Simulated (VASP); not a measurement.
All values below come from modified Becke-Johnson potential (mBJ), VASP's PBE PAW potentials (set 64) (plane waves; VASP).

VASP ran on this input.

File POSCAR:
```
Al3Ga5N8
1
    3.1836320473    -5.5134323047     0.0020911679
    3.1829569034     5.5130425101     0.0000000003
    0.0016880597    -0.0009746017     5.1652610506
Ga N Al
5 8 3
Direct
  0.3354796319   0.1673223694   0.5023418707
  0.1661189883   0.3330594942   0.0019452631
  0.3354796319   0.6681552625   0.5023418707
  0.1644068698   0.8322029349   0.0022921001
  0.8308935187   0.1654457593   0.5025616772
  0.3415046616   0.1702664358   0.8838912126
  0.1660575397   0.3330287698   0.3822747622
  0.3415046616   0.6712362258   0.8838912126
  0.1583296181   0.8291643091   0.3847896994
  0.8246862568   0.1623421285   0.8863569204
  0.6714527216   0.3418385300   0.3722467960
  0.8249158995   0.6624569497   0.8738740240
  0.6714527216   0.8296141916   0.3722467960
  0.6681855599   0.3355039610   0.0015025805
  0.8313481588   0.6656730794   0.5019406342
  0.6681855599   0.8326815989   0.0015025805
```

**INCAR**
```
# general
SYSTEM   =  Al3Ga5N8
PREC     =  Accurate
ENCUT    =  500
LREAL    =  Auto
LASPH    =  .True.

# electronic loop
EDIFF    =  1E-6
NELM     =  200
ALGO     =  Normal
LMAXMIX  =  4
LMIXTAU  =  .True.

# smearing
ISMEAR   =  0
SIGMA    =  0.05

# functional
METAGGA  =  MBJ

# ions
ISIF     =  0

# output
LWAVE    =  .False.
LCHARG   =  .False.
```

**KPOINTS**
```
Automatic mesh
0
Gamma
 4 4 4
```

POTCAR, in this order: Ga_d N Al (PBE.64 set). Program: vasp_std. Read from the step before: WAVECAR.

Output of the run:

OSZICAR:
```
       N       E                     dE             d eps       ncg     rms          rms(c)
DAV:   1     0.588408976301E+03    0.58841E+03   -0.18932E+01  4880   0.384E+01    0.352E+00
DAV:   2     0.586308944113E+03   -0.21000E+01   -0.16134E+01  3968   0.356E+01    0.724E+00
DAV:   3     0.584595794480E+03   -0.17131E+01   -0.29036E+00  4420   0.798E+00    0.834E+00
DAV:   4     0.584917613956E+03    0.32182E+00   -0.78020E-02  4376   0.147E+00    0.793E+00
DAV:   5     0.593494719800E+03    0.85771E+01   -0.21269E+00  3556   0.628E+00    0.358E+00
DAV:   6     0.595910918575E+03    0.24162E+01   -0.33708E-01  4048   0.315E+00    0.286E+00
DAV:   7     0.596506577355E+03    0.59566E+00   -0.38651E-01  3312   0.285E+00    0.240E+00
DAV:   8     0.597203382637E+03    0.69681E+00   -0.30541E-02  4268   0.108E+00    0.204E+00
DAV:   9     0.598639670450E+03    0.14363E+01   -0.33548E-02  3688   0.105E+00    0.112E+00
DAV:  10     0.599204838980E+03    0.56517E+00   -0.12886E-02  4248   0.775E-01    0.743E-01
DAV:  11     0.599203676831E+03   -0.11621E-02   -0.16434E-03  3972   0.315E-01    0.701E-01
DAV:  12     0.599416313388E+03    0.21264E+00   -0.27171E-03  3904   0.538E-01    0.488E-01
DAV:  13     0.600087633078E+03    0.67132E+00   -0.14390E-02  4336   0.963E-01    0.294E-01
DAV:  14     0.600033071652E+03   -0.54561E-01   -0.25368E-03  4132   0.301E-01    0.202E-01
DAV:  15     0.600036377718E+03    0.33061E-02   -0.15906E-04  4136   0.644E-02    0.198E-01
DAV:  16     0.600032662397E+03   -0.37153E-02   -0.17186E-05  4100   0.463E-02    0.183E-01
DAV:  17     0.600095611507E+03    0.62949E-01   -0.14734E-03  3508   0.267E-01    0.177E-01
DAV:  18     0.599982206303E+03   -0.11341E+00   -0.33664E-04  4416   0.119E-01    0.840E-02
DAV:  19     0.599971659974E+03   -0.10546E-01   -0.66071E-05  3524   0.119E-01    0.693E-02
DAV:  20     0.599956376249E+03   -0.15284E-01   -0.22095E-05  4248   0.231E-02    0.544E-02
DAV:  21     0.599956813651E+03    0.43740E-03   -0.26905E-06  2600   0.255E-02    0.495E-02
DAV:  22     0.599944415579E+03   -0.12398E-01   -0.32114E-06  2920   0.295E-02    0.327E-02
DAV:  23     0.599939924742E+03   -0.44908E-02   -0.14318E-06  2116   0.177E-02    0.236E-02
DAV:  24     0.599943466824E+03    0.35421E-02   -0.11242E-06  2044   0.193E-02    0.159E-02
DAV:  25     0.599947299444E+03    0.38326E-02   -0.56713E-06  4076   0.496E-02    0.792E-03
DAV:  26     0.599952812311E+03    0.55129E-02   -0.49133E-06  3092   0.142E-02    0.822E-03
DAV:  27     0.599952823893E+03    0.11582E-04   -0.29785E-07  1836   0.549E-03    0.819E-03
DAV:  28     0.599951765502E+03   -0.10584E-02   -0.21683E-07  1836   0.410E-03    0.787E-03
DAV:  29     0.599951985963E+03    0.22046E-03   -0.25260E-07  1836   0.828E-03    0.917E-03
DAV:  30     0.599952167602E+03    0.18164E-03   -0.19349E-07  1836   0.694E-03    0.959E-03
DAV:  31     0.599951540619E+03   -0.62698E-03   -0.13475E-07  1832   0.683E-03    0.808E-03
DAV:  32     0.599950323506E+03   -0.12171E-02   -0.15167E-07  1836   0.665E-03    0.567E-03
DAV:  33     0.599948850604E+03   -0.14729E-02   -0.44455E-07  1828   0.457E-03    0.336E-03
DAV:  34     0.599947627471E+03   -0.12231E-02   -0.19995E-07  1836   0.336E-03    0.240E-03
DAV:  35     0.599947237689E+03   -0.38978E-03   -0.12876E-07  1836   0.298E-03    0.174E-03
DAV:  36     0.599946452777E+03   -0.78491E-03   -0.88589E-08  1836   0.399E-03    0.978E-04
DAV:  37     0.599945386157E+03   -0.10666E-02   -0.12903E-07  1836   0.303E-03    0.691E-04
DAV:  38     0.599945357078E+03   -0.29079E-04   -0.69910E-08  1812   0.191E-03    0.507E-04
DAV:  39     0.599945401931E+03    0.44853E-04   -0.26010E-08  1800   0.106E-03    0.495E-04
DAV:  40     0.599945362666E+03   -0.39264E-04   -0.13964E-08  1800   0.816E-04    0.464E-04
DAV:  41     0.599945400647E+03    0.37981E-04   -0.92436E-09  1800   0.621E-04    0.442E-04
DAV:  42     0.599945424602E+03    0.23955E-04   -0.50378E-09  1800   0.872E-04    0.352E-04
DAV:  43     0.599945169416E+03   -0.25519E-03   -0.39533E-09  1784   0.112E-03    0.201E-04
DAV:  44     0.599945173928E+03    0.45120E-05   -0.26568E-09  1788   0.340E-04    0.140E-04
DAV:  45     0.599945174790E+03    0.86187E-06   -0.95382E-10  1788   0.210E-04
   1 F= 0.59994517E+03 E0= 0.59994517E+03  d E =-.194389E-10
```

### OUTCAR
```
------------------------ aborting loop because EDIFF is reached ----------------------------------------
  volume of cell :      181.30
      direct lattice vectors                 reciprocal lattice vectors
     3.183632047 -5.513432305  0.002091168     0.157064451 -0.090681212 -0.000068440
     3.182956903  5.513042510  0.000000000     0.157075545  0.090700427 -0.000034220
     0.001688060 -0.000974602  5.165261051    -0.000063588  0.000036712  0.193601085
 POSITION                                       TOTAL-FORCE (eV/Angst)
 -----------------------------------------------------------------------------------
      1.60147     -0.92768      2.59543        -0.112494      0.515066      0.130237
      1.58898      0.92028      0.01040         0.386068     -0.222896      0.628732
      3.19560      1.83343      2.59543        -0.502307     -0.160110      0.130237
      3.17228      3.68152      0.01218         0.482796     -0.278742      0.285038
      3.17271     -3.66946      2.59760         0.466836     -0.269528     -0.220613
      1.63067     -0.94504      4.56624         0.551275     -0.329439      0.164367
      1.58933      0.92008      1.97490        -0.033005      0.019055     -0.061175
      3.22523      1.81683      4.56624         0.560940     -0.312699      0.164367
      3.14391      3.69790      1.98787        -0.606181      0.349979      0.151755
      3.14372     -3.65272      4.57999        -0.566820      0.327253      0.358726
      3.22634     -1.81780      1.92416         0.544006      0.320668     -0.539671
      4.73628     -0.89682      4.51551        -0.528786      0.305295     -0.326450
      4.77891      0.87133      1.92416        -0.005704     -0.631457     -0.539671
      3.19515     -1.83435      0.00916        -0.361612      0.151560      0.020384
      4.76636     -0.91419      2.59439         0.037048     -0.021390     -0.366646
      4.77765      0.90661      0.00916        -0.312061      0.237385      0.020384
 -----------------------------------------------------------------------------------
    total drift:                                0.316271     -0.156782      1.831018
  FREE ENERGIE OF THE ION-ELECTRON SYSTEM (eV)
  ---------------------------------------------------
  free  energy   TOTEN  =       599.9451747903 eV

  energy  without entropy=      599.9451747903  energy(sigma->0) =      599.94517479

     CMBJ =    1.0000

     CMBJA=   -0.0120

     CMBJB=    1.0230

     CMBJE=    0.5000

    CMBJ =    1.3178
```
(Selected blocks of OUTCAR.)

### OUTCAR
```
 val. band max:        5.6653231173   @ k =   0.0000   0.0000   0.0000

 cond. band min:       9.2761334888   @ k =   0.0000   0.0000   0.0000


 Fermi energy:         5.8710946147

 k-point     1 :       0.0000    0.0000    0.0000
  band No.  band energies     occupation
      1     -10.2729      2.00000
      2      -9.4438      2.00000
      3      -9.3119      2.00000
      4      -9.3067      2.00000
      5      -9.1896      2.00000
      6      -8.9359      2.00000
      7      -8.9146      2.00000
      8      -8.6718      2.00000
      9      -7.3599      2.00000
     10      -7.3457      2.00000
     11      -7.3207      2.00000
     12      -7.2724      2.00000
     13      -7.2711      2.00000
     14      -7.2152      2.00000
     15      -7.2113      2.00000
     16      -7.1916      2.00000
     17      -7.1428      2.00000
     18      -7.1406      2.00000
     19      -7.1210      2.00000
     20      -7.0955      2.00000
     21      -7.0744      2.00000
     22      -7.0677      2.00000
     23      -7.0484      2.00000
     24      -6.9953      2.00000
     25      -6.9854      2.00000
     26      -6.9621      2.00000
     27      -6.8779      2.00000
     28      -6.5539      2.00000
     29      -6.5426      2.00000
     30      -6.4796      2.00000
     31      -6.0965      2.00000
     32      -6.0800      2.00000
     33      -5.8779      2.00000
     34      -0.4235      2.00000
     35       0.0783      2.00000
     36       0.1641      2.00000
     37       0.2262      2.00000
     38       1.0870      2.00000
     39       1.2554      2.00000
     40       1.2771      2.00000
     41       2.1025      2.00000
     42       2.1440      2.00000
     43       2.1478      2.00000
     44       3.2960      2.00000
     45       3.3153      2.00000
     46       3.3607      2.00000
     47       3.8075      2.00000
     48       3.8169      2.00000
     49       3.8275      2.00000
     50       4.5962      2.00000
     51       4.6850      2.00000
...
```

mBJ is a potential without an energy functional, so only the levels count.

The cell's shape comes from a PBE relaxation.
